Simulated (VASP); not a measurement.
OSZICAR of a VASP run on In:

### OSZICAR
```
       N       E                     dE             d eps       ncg     rms           ort
SDA:   1    -0.248915850652E+00   -0.24892E+00    0.00000E+00    11   0.739E-07   0.000E+00
SDA:   2    -0.248915859185E+00   -0.85329E-08   -0.10730E-07    11   0.254E-07   0.401E-07
   1 F= -.24950470E+00 E0= -.24950470E+00  d E =-.271146E-42  mag=     1.0000
```

Problem. Which electronic solver shows in the log?

Solution. It is steepest descent (the opening step of the all-band solvers). The INCAR had ALGO = All.

Problem. How was spin treated?

Solution. Collinear spin (ISPIN = 2): the summary line carries one mag value, 1.00 μB in the cell.

Problem. Can the final energy be trusted as converged?

Solution. The calculation finished and met its thresholds. It stopped with EDIFF = 1E-6, NELM = 200 (PBE GGA with D3 dispersion (Becke-Johnson damping), plane waves, VASP's PBE PAW potentials (set 64)). It took only two steps because it started from saved orbitals (WAVECAR).

The cell is a free atom in a box. The total moment is imposed (NUPDOWN = 1), which fits indium's ground state with one unpaired 5p electron.
